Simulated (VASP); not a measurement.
# ZrBF (Cm) in VASP: further runs

Aim: see how the results for ZrBF move with the level of theory and the settings. Levels: LDA, PBE+D3. Tasks: core levels, density of states.

Program: VASP 6.6.1. These are calculated values, not measurements. Logs are shortened: lines on timing, memory, paths and dates and some standing lists are left out, and cuts for length are marked.

## Step 1: The crystal as given

The structure is monoclinic, space group Cm (No. 8). The conventional cell has a = 4.691 Å, b = 4.419 Å, c = 3.175 Å, α = 90.00°, β = 94.42°, γ = 90.00°. Around Zr (site symmetry m) lie 1 F at 0.96 Å. Around B (site symmetry m) lie 4 F at 2.39 to 2.73 Å and 4 Zr at 2.51 to 2.65 Å. F (site symmetry m) is surrounded by 1 Zr at 0.96 Å.

The cell was built by a generator and needn't be a form met in nature.

## Step 2: Core levels, LDA

INCAR reads:

```
PREC = Accurate
ENCUT = 520
EDIFF = 1E-6
ISMEAR = -1
SIGMA = 0.1
LREAL = Auto
LASPH = T
NELM = 60
ALGO = Normal
ISIF = 2
LWAVE = F
LCHARG = F
ICORELEVEL = 1
```

ZrBF.cif reads:

```cif
data_ZrBF
_cell_length_a 4.69115558
_cell_length_b 4.41854306
_cell_length_c 3.17490802
_cell_angle_alpha 90.00000000
_cell_angle_beta 94.41999985
_cell_angle_gamma 90.00000000
_space_group_name_H-M_alt 'Cm'
_space_group_name_Hall 'C -2y'
_space_group_IT_number 8
loop_
_space_group_symop_operation_xyz
'x,y,z'
'x,-y,z'
'x+1/2,y+1/2,z'
'x+1/2,-y+1/2,z'
loop_
_atom_site_label
_atom_site_type_symbol
_atom_site_symmetry_multiplicity
_atom_site_Wyckoff_symbol
_atom_site_fract_x
_atom_site_fract_y
_atom_site_fract_z
_atom_site_occupancy
Zr1 Zr 2 a 0.4170000000 0.0000000000 0.5440000300 1
B1 B 2 a 0.0000000000 0.0000000000 0.0000000000 1
F1 F 2 a 0.5740000000 0.0000000000 0.3650000100 1
```

KPOINTS reads:

```
regular mesh
0
Gamma
  8 8 10
```

POSCAR reads:

```
Zr B  F 
 1.0000000000000000
     4.6911555800000002    0.0000000000000000    0.0000000000000000
     0.0000000000000000    4.4185430600000002    0.0000000000000000
    -0.2446808202121376    0.0000000000000000    3.1654655631803412
 Zr  B   F  
   2   2   2
Cartesian
  1.8231055033241721  0.0000000000000000  1.7220133613340725
  4.1686832933241718  2.2092715300000001  1.7220133613340725
  0.0000000000000000  0.0000000000000000  0.0000000000000000
  2.3455777900000001  2.2092715300000001  0.0000000000000000
  2.6034148010957612  0.0000000000000000  1.1553949622154802
  0.2578370110957608  2.2092715300000001  1.1553949622154802
```

Potentials or basis: VASP PAW LDA potentials, release 64 (Zr_sv, B, F).

Command:

```bash
$ ase convert -i cif -o vasp ZrBF.cif POSCAR
$ cat potpaw_LDA.64/Zr_sv/POTCAR potpaw_LDA.64/B/POTCAR potpaw_LDA.64/F/POTCAR > POTCAR
$ mpirun -np 1 vasp_std > vasp.out
```

OUTCAR:

```text
PREC = Accurate
   ENCUT = 520
   EDIFF = 1E-6
   ISMEAR = -1
   LREAL = Auto
   LASPH = T
   NELM = 60
   ISIF = 2

 ion  position               nearest neighbor table
   1  0.417  0.000  0.544-   5 0.96   3 2.51   3 2.52   5 2.65   4 2.65   4 2.65   6 2.77   6 2.77
                             4 2.85   4 2.85   3 2.99   2 3.22   2 3.22   2 3.22   2 3.22
   2  0.917  0.500  0.544-   6 0.96   4 2.51   4 2.52   6 2.65   3 2.65   3 2.65   5 2.77   5 2.77
                             3 2.85   3 2.85   4 2.99   1 3.22   1 3.22   1 3.22   1 3.22
   3  0.000  0.000  0.000-   1 2.51   1 2.52   2 2.65   2 2.65   2 2.85   2 2.85   1 2.99
   4  0.500  0.500  0.000-   2 2.51   2 2.52   1 2.65   1 2.65   1 2.85   1 2.85   2 2.99
   5  0.574  0.000  0.365-   1 0.96   1 2.65   2 2.77   2 2.77
   6  0.074  0.500  0.365-   2 0.96   2 2.65   1 2.77   1 2.77

 -----------------------------------------------------------------------------
|                                                                             |
|           W    W    AA    RRRRR   N    N  II  N    N   GGGG   !!!           |
|           W    W   A  A   R    R  NN   N  II  NN   N  G    G  !!!           |
|           W    W  A    A  R    R  N N  N  II  N N  N  G       !!!           |
|           W WW W  AAAAAA  RRRRR   N  N N  II  N  N N  G  GGG   !            |
|           WW  WW  A    A  R   R   N   NN  II  N   NN  G    G                |
|           W    W  A    A  R    R  N    N  II  N    N   GGGG   !!!           |
|                                                                             |
|     The distance between some ions is very small. Please check the          |
|     nearest-neighbor list in the OUTCAR file.                               |
|     I HOPE YOU KNOW WHAT YOU ARE DOING!                                     |
|                                                                             |
 -----------------------------------------------------------------------------

  LATTYP: Found a simple monoclinic cell.
 ALAT       =     3.1749080200
 B/A-ratio  =     1.3917074234
 C/A-ratio  =     1.4775721219
 COS(beta)  =    -0.0770670579

  Lattice vectors:

 A1 = (  -0.2446808202,   0.0000000000,   3.1654655632)
 A2 = (   0.0000000000,  -4.4185430600,   0.0000000000)
 A3 = (   4.6911555800,   0.0000000000,   0.0000000000)

Analysis of symmetry for initial positions (statically):
=====================================================================
 Subroutine PRICEL returns following result:

  LATTYP: Found a base centered monoclinic cell.
 ALAT       =     4.6911555800
 B/A-ratio  =     0.9418879815
 C/A-ratio  =     0.6767859147
 COS(beta)  =    -0.0770670579

  Lattice vectors:

 A1 = (   2.3455777900,  -2.2092715300,   0.0000000000)
 A2 = (   2.3455777900,   2.2092715300,   0.0000000000)
 A3 = (  -0.2446808202,   0.0000000000,   3.1654655632)

   2 primitive cells build up your supercell.

 Routine SETGRP: Setting up the symmetry group for a
 simple monoclinic supercell.

 Subroutine GETGRP returns: Found  2 space group operations
 (whereof  2 operations were pure point group operations)
 out of a pool of  4 trial point group operations.

The static configuration has the point symmetry C_1h.

Analysis of symmetry for dynamics (positions and initial velocities):
=====================================================================
 Subroutine PRICEL returns following result:

  LATTYP: Found a base centered monoclinic cell.
 ALAT       =     4.6911555800
 B/A-ratio  =     0.9418879815
 C/A-ratio  =     0.6767859147
 COS(beta)  =    -0.0770670579

  Lattice vectors:

 A1 = (   2.3455777900,  -2.2092715300,   0.0000000000)
 A2 = (   2.3455777900,   2.2092715300,   0.0000000000)
 A3 = (  -0.2446808202,   0.0000000000,   3.1654655632)

   2 primitive cells build up your supercell.

 Routine SETGRP: Setting up the symmetry group for a
 simple monoclinic supercell.

 Subroutine GETGRP returns: Found  2 space group operations
 (whereof  2 operations were pure point group operations)
 out of a pool of  4 trial point group operations.

The dynamic configuration has the point symmetry C_1h.

 Subroutine INISYM returns: Found  2 space group operations
 (whereof  2 operations are pure point group operations),
 and found     2 'primitive' translations

[... 36 lines left out ...]
     0.026645887  0.000000000  0.002059646     0.125000000  0.000000000  0.000000000
     0.000000000  0.028289868  0.000000000     0.000000000  0.125000000  0.000000000
     0.000000000  0.000000000  0.031590930     0.000000000  0.000000000  0.100000000

  Length of vectors
     0.026725370  0.028289868  0.031590930

  Shift w.r.t. Gamma in fractional coordinates (k-lattice)
     0.000000000  0.000000000  0.000000000

 Subroutine IBZKPT returns following result:
 ===========================================

 Found    210 irreducible k-points:

 Following reciprocal coordinates:
            Coordinates               Weight
  0.000000  0.000000  0.000000      1.000000
  0.125000  0.000000  0.000000      2.000000
  0.250000  0.000000  0.000000      2.000000
  0.375000  0.000000 -0.000000      2.000000
  0.500000  0.000000  0.000000      1.000000
  0.000000  0.125000  0.000000      2.000000
[... 16 lines left out ...]
  0.250000  0.500000  0.000000      2.000000
  0.375000  0.500000 -0.000000      2.000000
 [... further k-points ...]
   k-points           NKPTS =    210   k-points in BZ     NKDIM =    210   number of bands    NBANDS=     26
   number of dos      NEDOS =    301   number of ions     NIONS =      6
   total plane-waves  NPLWV =  31104
   dimension x,y,z NGX =    36 NGY =   36 NGZ =   24
   dimension x,y,z NGXF=    72 NGYF=   72 NGZF=   48
   ions per type =               2   2   2
   NGX,Y,Z   is equivalent  to a cutoff of  12.76, 13.54, 12.57 a.u.
   NGXF,Y,Z  is equivalent  to a cutoff of  25.52, 27.09, 25.13 a.u.
 SYSTEM =  unknown system
   PREC   = accura    normal or accurate (medium, high low for compatibility)
   ISTART =      0    job   : 0-new  1-cont  2-samecut
   ICHARG =      2    charge: 1-file 2-atom 10-const
   ISPIN  =      1    spin polarized calculation?
   LNONCOLLINEAR =      F non collinear calculations
   LSORBIT =      F    spin-orbit coupling
   LASPH  =      T    aspherical Exc in radial PAW
   ENCUT  =  520.0 eV  38.22 Ry    6.18 a.u.   8.72  8.22  5.90*2*pi/ulx,y,z
   NELM   =     60;   NELMIN=  2; NELMDL= -5     # of ELM steps
   EDIFF  = 0.1E-05   stopping-criterion for ELM
   LREAL  =      T    real-space projection
   EDIFFG = 0.1E-04   stopping-criterion for IOM
   NSW    =      0    number of steps for IOM
   IBRION =     -1    ionic relax: 0-MD 1-quasi-New 2-CG
   NFREE  =      0    steps in history (QN), initial steepest desc. (CG)
   ISIF   =      2    stress and relaxation
   ISYM   =      2    0-nonsym 1-usesym 2-fastsym
   POTIM  = 0.5000    time-step for ionic-motion
   TEBEG  =    0.0;   TEEND  =   0.0 temperature during run
   PSTRESS=    0.0 pullay stress
   NELECT =      44.0000    total number of electrons
   NUPDOWN=      -1.0000    fix difference up-down
   EMIN   =  10.00;   EMAX   =-10.00  energy-range for DOS
   EFERMI =   0.00;   METHOD = LEGACY
   ISMEAR =    -1;   SIGMA  =   0.10  broadening in eV -4-tet -1-fermi 0-gaus
   EFERMI_NEDOS =   21; number of points for ismear=-14 and -15
   IALGO  =     38    algorithm
   IMIX   =      4    mixing-type and parameters
     AMIX     =   0.40;   BMIX     =  1.00
     AMIX_MAG =   1.60;   BMIX_MAG =  1.00
  volume/ion in A,a.u.               =      10.94        73.80
  Fermi-wavevector in a.u.,A,eV,Ry     =   1.432936  2.707857 27.936930  2.053306
  Thomas-Fermi vector in A             =   2.552509
   LORBIT       =      0    0 simple, 1 ext, 2 COOP (PROOUT), +10 PAW based schemes
   GGA     = CA    functional components
   LHFCALC =     F    Hartree Fock is set to
   AEXX    =    0.0000 exact exchange contribution
   IVDW    =     0    specifies the selected vdW correction
   LEPSILON=     F    determine dielectric tensor
   LRPA    =     F    only Hartree local field effects (RPA)
 non-spin polarized calculation
  energy-cutoff  :      520.00
  volume of cell :       65.61
 maximum number of plane-waves:      1790
   NGX = 17   NGY = 17   NGZ = 11

 number of electron      43.9999999 magnetization

 Free energy of the ion-electron system (eV)
  ---------------------------------------------------
  ext. energy  EPLUGINS =         0.00000000
  ---------------------------------------------------
  free energy    TOTEN  =        94.06745272 eV

  energy without entropy =       94.09104351  energy(sigma->0) =       94.07924812

 the core state eigenenergies are
   1-  1s -17709.6060  2s  -2441.5821  2p  -2179.1169  3s   -387.4677  3p   -301.6766
       3d   -159.7294
   2-  1s -17709.6060  2s  -2441.5821  2p  -2179.1169  3s   -387.4677  3p   -301.6766
       3d   -159.7294
   3-  1s   -162.1068
   4-  1s   -162.1068
   5-  1s   -657.0048
   6-  1s   -657.0048

 E-fermi :   9.5000     XC(G=0): -12.0808

 val. band max:        9.4641682042   @ k =   0.1250   0.1250   0.1000
 cond. band min:       9.5395341336   @ k =  -0.1250   0.2500   0.3000
 fundamental gap:      0.0753659295
 Fermi energy:         9.5000026179

 k-point     1 :       0.0000    0.0000    0.0000
  band No.  band energies     occupation
      1     -57.4157      2.00000
      2     -57.4010      2.00000
      3     -28.7567      2.00000
      4     -28.6603      2.00000
      5     -24.7636      2.00000
      6     -24.5077      2.00000
[... 273 lines left out ...]
     19       7.7708      2.00000
     20       7.7708      2.00000

------------------------ aborting loop because EDIFF is reached ----------------------------------------

  FORCE on cell =-STRESS in cart. coord.  units (eV):
  Direction    XX          YY          ZZ          XY          YZ          ZX
  --------------------------------------------------------------------------------------
  -------------------------------------------------------------------------------------
  Total      379.7378641      5.0579710    202.9869107      0.0000000      0.0000000   -273.3263645
  in kB     9272.5239657    123.5066644   4956.5797148      0.0000000      0.0000000  -6674.1442039
  external PRESSURE =    4784.2034483 kB  Pullay stress =       0.0000000 kB

 VOLUME and BASIS-vectors are now :
 -----------------------------------------------------------------------------
  energy-cutoff  :      520.00
  volume of cell :       65.61
      direct lattice vectors                 reciprocal lattice vectors
     4.691155580  0.000000000  0.000000000     0.213167093  0.000000000  0.016477165
     0.000000000  4.418543060  0.000000000     0.000000000  0.226318944  0.000000000
    -0.244680820  0.000000000  3.165465563     0.000000000  0.000000000  0.315909297

 POSITION                                       TOTAL-FORCE (eV/Angst)
 -----------------------------------------------------------------------------------
      1.82311      0.00000      1.72201      -241.550223      0.000000    175.454108
      4.16868      2.20927      1.72201      -241.550223      0.000000    175.454108
      0.00000      0.00000      0.00000         1.080048      0.000000     -1.308369
      2.34558      2.20927      0.00000         1.080048      0.000000     -1.308369
      2.60341      0.00000      1.15539       240.470176      0.000000   -174.145738
      0.25784      2.20927      1.15539       240.470176     -0.000000   -174.145738
 -----------------------------------------------------------------------------------
    total drift:                                0.009125      0.000000     -0.006039

  FREE ENERGIE OF THE ION-ELECTRON SYSTEM (eV)
  ---------------------------------------------------
  free  energy   TOTEN  =        94.0674527239 eV

  energy  without entropy=       94.0910435088  energy(sigma->0) =       94.07924812
```

Wall time 6.7 min (1 thread of Intel Xeon Platinum 8488C (Sapphire Rapids), shared host); peak memory 0.31 GiB.

Results:

| Property | Result |
| --- | --- |
| Free energy | 94.0675 eV |
| Pressure | 478.4 GPa |
| Largest force | 298.548 eV/Å |
| Band gap on the k mesh | none (metal or under the smearing width) |

Forces in eV/Å, atoms in the order of the input:
```
Zr  -241.550    0.000  175.454
Zr  -241.550    0.000  175.454
B      1.080    0.000   -1.308
B      1.080    0.000   -1.308
F    240.470    0.000 -174.146
F    240.470    0.000 -174.146
```

Stress tensor (GPa, compression positive):
```
 927.25    0.00 -667.41
   0.00   12.35    0.00
-667.41    0.00  495.66
```

Core levels (eV, on the scale of the bands):
| atom | levels |
| --- | --- |
| 1 Zr | 1s -17709.6, 2s -2441.6, 2p -2179.1, 3s -387.5, 3p -301.7, 3d -159.7 |
| 2 Zr | 1s -17709.6, 2s -2441.6, 2p -2179.1, 3s -387.5, 3p -301.7, 3d -159.7 |
| 3 B | 1s -162.1 |
| 4 B | 1s -162.1 |
| 5 F | 1s -657.0 |
| 6 F | 1s -657.0 |

Caveat: the pressure on the cell as given is tens of GPa; forces of over 1 eV/Å show positions far from the minimum, so gaps and moduli don't describe the material at rest.

## Step 3: Density of states, PBE+D3, collinear spin, ferromagnetic start (atoms moved at random, drawn with an rms of 0.05 Å)

run.py reads:

```python
from ase import Atoms
from ase.calculators.vasp import Vasp
from ase.dft.dos import DOS

atoms = Atoms(
    ['Zr', 'B', 'F'],
    cell=[[2.34557779, -2.20927153, 0.0], [2.34557779, 2.20927153, 0.0], [-0.24468082, 0.0, 3.16546556]],
    scaled_positions=[[0.420531, 0.413872, 0.544006], [-0.011772, -0.003825, -0.011861], [0.573817, 0.566392, 0.370208]],
    pbc=True,
)
atoms.set_initial_magnetic_moments([0.5, 0.0, 0.0])
calc = Vasp(
    directory='calc',
    xc='pbe',
    pp='PBE',
    setups='recommended',
    prec='Accurate',
    encut=520,
    ediff=1e-06,
    ismear=-5,
    sigma=0.05,
    lreal=False,
    lasph=True,
    nelm=80,
    algo='Normal',
    isif=2,
    lwave=False,
    lcharg=False,
    ispin=2,
    lorbit=10,
    nupdown=3,
    lmaxmix=4,
    ivdw=11,
    kpts=[2, 2, 2],
    gamma=True,
)
atoms.calc = calc

print('energy (eV):', atoms.get_potential_energy())
print('free energy (eV):', atoms.get_potential_energy(force_consistent=True))
print('forces (eV/A):')
print(atoms.get_forces())
print('stress (eV/A^3, Voigt):', atoms.get_stress())
print('Fermi level (eV):', calc.get_fermi_level())
print('moment (muB):', atoms.get_magnetic_moment())
print('site moments (muB):', atoms.get_magnetic_moments())
dos = DOS(calc, width=0.2, window=(-10, 10), npts=301)
print('E - E_F (eV), DOS (1/eV)')
for e, g in zip(dos.get_energies(), dos.get_dos()):
    print(f'{e:8.3f} {g:10.4f}')
```

Potentials or basis: VASP PAW PBE potentials, release 64 (Zr_sv, B, F).

Command:

```bash
$ python run.py
```

Wall time 12 s (1 thread of Intel Xeon Platinum 8488C (Sapphire Rapids), shared host); peak memory 0.15 GiB.

These settings aren't checked as converged (typed here: ALGO = Normal; k = 2 × 2 × 2): the numbers below hold their error.

Results:

* Free energy: 61.5502 eV
* Pressure: 546.8 GPa
* Largest force: 335.990 eV/Å
* Net moment: 3.00 μB per cell
* Site moments: Zr +1.21; B +0.61; F +0.06 μB
* Valence electrons inside the program's atomic spheres: Zr 13.65; B 1.67; F 7.10
* Dispersion energy per atom: -0.225 eV

Caveat: the k mesh is coarse (spacing up to 0.99 Å⁻¹), so the values aren't converged; the moment is held away from its start; the cell as given lies far from equilibrium; the total moment is fixed, so each spin has its own Fermi level.

## Step 4: The reference run

An earlier run on the cell as given: functional PBE; potentials or basis VASP PAW PBE potentials, release 64 (Zr_sv, B, F); cutoff 520 eV; k mesh 8 × 8 × 8; occupations fermi-dirac, width 0.05 eV; no spin polarisation.

* Pressure: 490.5 GPa
* Largest force: 301.104 eV/Å
* Band gap on the k mesh: 0.15 eV, indirect (least direct gap 0.48 eV)
